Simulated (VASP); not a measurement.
A 62-atom supercell of InP (zinc blende) holds In vacancy with a neighbouring P vacancy in charge state -2. It is relaxed twice, with the total moment held at 0 and at 2 μB. These are PBE GGA, VASP's PBE PAW potentials (set 64) (plane waves; VASP) values and carry that method's errors. Numerical set-up: PREC = Normal, LREAL = Auto, ISYM = 0, NELECT = 250.0, EDIFF = 1E-5, 400 eV cut-off, 1×1×1 Γ-centred mesh, Gaussian smearing of 0.050 eV, potentials In P.

The cell is charged, with a uniform compensating background. The supercell is sampled at Γ alone, which is coarse: total energies, pressure and levels can be off, energies of defects by several tenths of an eV.

Task: Which spin state lies lower, and by how much?

Result: The state with 0 μB lies lower, by 0.62 eV.

The cell is a supercell with a defect, built from InP (zinc blende).
